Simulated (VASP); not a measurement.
# CsI, self-consistent run: which settings are enough?

CsI, molecule in box, 2 atoms in the cell. RevPBE; PAW potentials I, Cs_sv (PBE set). VASP 6.6.1. The cell is changed on purpose: last atom moved by 0.08 Å along z.

Wanted: energy within 2 meV/atom; forces within 0.01 eV/Å.

What the run is for: forces; Accuracy asked: standard.

POSCAR:
```
CsI
1.0
    9.0000000000      0.0000000000      0.0000000000
    0.0000000000      9.0000000000      0.0000000000
    0.0000000000      0.0000000000     13.0000000000
I Cs
1 1
Direct
    0.5014444400      0.5023333300      0.3751080000
    0.5014444400      0.5023333300      0.6362766200
```

The series start from Plane-wave cutoff (eV): 290; Precision mode (PREC): Accurate; Electronic threshold (eV): 1e-6; Bands in all (NBANDS): 18; Aspherical gradient terms in the spheres (LASPH): yes; Projection operators (LREAL): Auto, ROPT -0.00025; Electronic algorithm: ALGO=Normal; Use of symmetry (ISYM): defaults; Placing of the Fermi level (EFERMI): EFERMI=MIDGAP; Density mixing: defaults. Each series keeps the choices made before it, and each single choice may use up half of a tolerance.

## Plane-wave cutoff (eV)

| Plane-wave cutoff (eV) | Energy less reference (meV/atom) | Forces, largest deviation (eV/Å) | SCF iterations | Time (s) |
|---|---|---|---|---|
| 220 | 1.1 | 0.003 | 26 | 16 |
| 250 | -0.2 | 0.003 | 26 | 20 |
| 290 | 0.1 | 0.004 | 26 | 25 |
| 330 | 0.6 | 0.002 | 26 | 27 |
| 400 | 0.7 | 0.005 | 26 | 38 |
| 500 | 0.1 | 0.003 | 26 | 53 |
| 550 (reference) | 0.0 | 0.000 | 26 | 56 |

Chosen: 250, the loosest value from which every tighter one stays within half of the tolerance.

## Precision mode (PREC)

| Precision mode (PREC) | Energy less reference (meV/atom) | Forces, largest deviation (eV/Å) | SCF iterations | Time (s) |
|---|---|---|---|---|
| SingleN | 1.6 | 0.038 | 26 | 5.4 |
| Normal | 0.2 | 0.002 | 26 | 7.9 |
| Accurate (reference) | 0.0 | 0.000 | 26 | 20 |

Chosen: Normal.

## Electronic threshold (eV)

| Electronic threshold (eV) | Energy less reference (meV/atom) | Forces, largest deviation (eV/Å) | SCF iterations | Time (s) |
|---|---|---|---|---|
| 0.001 | 0.4 | 0.001 | 18 | 5.9 |
| 0.0001 | 0.1 | 0.000 | 20 | 6.2 |
| 1e-5 | 0.0 | 0.000 | 24 | 7.3 |
| 1e-6 | 0.0 | 0.000 | 26 | 7.9 |
| 1e-7 | 0.0 | 0.000 | 28 | 8.6 |
| 1e-8 (reference) | 0.0 | 0.000 | 31 | 9.5 |

Chosen: 0.001.

## Bands in all (NBANDS)

| Bands in all (NBANDS) | Energy less reference (meV/atom) | Forces, largest deviation (eV/Å) | SCF iterations | Time (s) |
|---|---|---|---|---|
| 9 | 0.3 | 0.001 | 18 | 4.8 |
| 10 | 0.3 | 0.001 | 18 | 4.8 |
| 12 | 0.3 | 0.001 | 18 | 4.9 |
| 14 | 0.0 | 0.006 | 19 | 5.5 |
| 18 | 0.3 | 0.003 | 18 | 5.9 |
| 28 (reference) | 0.0 | 0.000 | 19 | 6.3 |

Chosen: 18.

## Aspherical gradient terms in the spheres (LASPH)

| Aspherical gradient terms in the spheres (LASPH) | Energy less reference (meV/atom) | Forces, largest deviation (eV/Å) | SCF iterations | Time (s) |
|---|---|---|---|---|
| yes | 0.0 | 0.000 | 18 | 5.9 |
| no | 0.2 | 0.001 | 18 | 4.0 |

Chosen: yes; no would be accurate enough too and is faster here.

## Projection operators (LREAL)

| Projection operators (LREAL) | Energy less reference (meV/atom) | Forces, largest deviation (eV/Å) | SCF iterations | Time (s) |
|---|---|---|---|---|
| Auto, ROPT -0.005 | -7.4 | 0.076 | 18 | 5.2 |
| Auto, ROPT -0.002 | 0.3 | 0.003 | 18 | 5.4 |
| Auto, ROPT -0.001 | 0.9 | 0.002 | 18 | 5.2 |
| Auto, ROPT -0.0005 | 0.4 | 0.002 | 18 | 5.6 |
| Auto, ROPT -0.00025 | -0.3 | 0.001 | 18 | 5.9 |
| Auto, ROPT -0.0001 | -0.1 | 0.000 | 18 | 5.3 |
| False (reference) | 0.0 | 0.000 | 18 | 5.3 |

Chosen: Auto, ROPT -0.002.

## Electronic algorithm

| Electronic algorithm | Energy less reference (meV/atom) | Forces, largest deviation (eV/Å) | SCF iterations | Time (s) |
|---|---|---|---|---|
| ALGO=Normal | 0.0 | 0.000 | 18 | 5.4 |
| ALGO=Fast | 0.0 | 0.008 | 19 | 5.7 |
| ALGO=VeryFast | 6.8 | 0.038 | 15 | 4.3 |
| ALGO=All ISEARCH=1 | -0.2 | 0.012 | 15 | 5.6 |
| ALGO=All ISEARCH=0 | -0.2 | 0.012 | 15 | 6.2 |
| ALGO=Damped TIME=0.4 | 0.0 | 0.032 | 16 | 5.2 |
| ALGO=Damped TIME=0.1 | 0.1 | 0.077 | 24 | 7.3 |

Chosen: ALGO=Normal; no other choice that stays within half of the tolerance saves 30 % of the time.

All of these runs have EDIFF = 0.001, as chosen above.

## Use of symmetry (ISYM)

| Use of symmetry (ISYM) | Energy less reference (meV/atom) | Forces, largest deviation (eV/Å) | SCF iterations | Time (s) |
|---|---|---|---|---|
| defaults | 0.0 | 0.000 | 18 | 5.4 |
| ISYM=1 | 0.0 | 0.000 | 18 | 6.0 |
| ISYM=0 | 0.0 | 0.002 | 18 | 5.3 |
| ISYM=-1 | 0.0 | 0.002 | 18 | 5.3 |

Chosen: defaults.

## Placing of the Fermi level (EFERMI)

| Placing of the Fermi level (EFERMI) | Energy less reference (meV/atom) | Forces, largest deviation (eV/Å) | SCF iterations | Time (s) |
|---|---|---|---|---|
| EFERMI=MIDGAP | 0.0 | 0.000 | 18 | 5.4 |
| EFERMI=LEGACY | 0.0 | 0.000 | 18 | 5.3 |

Chosen: EFERMI=MIDGAP.

## Density mixing

| Density mixing | Energy less reference (meV/atom) | Forces, largest deviation (eV/Å) | SCF iterations | Time (s) |
|---|---|---|---|---|
| defaults | 0.0 | 0.000 | 18 | 5.4 |
| AMIN=0.01 | 0.0 | 0.001 | 18 | 5.4 |
| AMIX=0.2 AMIN=0.01 | 0.8 | 0.007 | 19 | 5.4 |
| BMIX=3.0 AMIN=0.01 | 7.6 | 0.004 | 27 | 8.5 |
| AMIX=0.1 BMIX=0.0001 | 0.2 | 0.005 | 14 | 4.8 |
| BMIX=2.0 | 1.3 | 0.001 | 17 | 5.7 |
| AMIX=0.4 IMIX=1 | 12.4 | 0.076 | 20 | 5.9 |
| MAXMIX=-10 | 0.0 | 0.000 | 18 | 5.3 |

Chosen: defaults.

All of these runs have EDIFF = 0.001, as chosen above.

## All choices together

| Input | Energy less reference (meV/atom) | Forces, largest deviation (eV/Å) | Time (s) |
|---|---|---|---|
| the program's defaults (naive) | 8.5 | 0.010 | 3.6 |
| chosen settings | 0.4 | 0.000 | 5.4 |
| reference settings throughout | 0.0 | 0.000 | 75 |

The tolerance is met.

Values of the reference run: Forces: 0, 0, 0.119, 0, 0, -0.119 eV/Å.

## The input

INCAR:
```
GGA = RE
ISMEAR = 0
SIGMA = 0.03
LWAVE = False
LCHARG = False
ISIF = 0
PREC = Normal
LASPH = True
LREAL = Auto
ALGO = Normal
EDIFF = 0.001
NELM = 120
GGA_COMPAT = False
ENCUT = 250
EFERMI = MIDGAP
NELMDL = -8
NBANDS = 18
ROPT = -0.002 -0.002
```

KPOINTS:
```
k-points
0
Gamma
  1 1 1
```

Commands:
```
cat potpaw_PBE.64/I/POTCAR potpaw_PBE.64/Cs_sv/POTCAR > POTCAR
mpirun -np 1 vasp_gam > vasp.out
```

The chosen input took VASP 6.6.1 5.4 s on 1 core (Intel Xeon 6975P-C (Granite Rapids)), a shared host.

## An input that fails: smearing far too wide

It runs to its end, but against the unchanged starting input it is off by 47.7 meV/atom in the energy, 0.161 eV/Å in the forces.

Changes against the starting input:
```
- SIGMA = 0.03
- NELM = 120
+ SIGMA = 1.0
+ NELM = 63
```
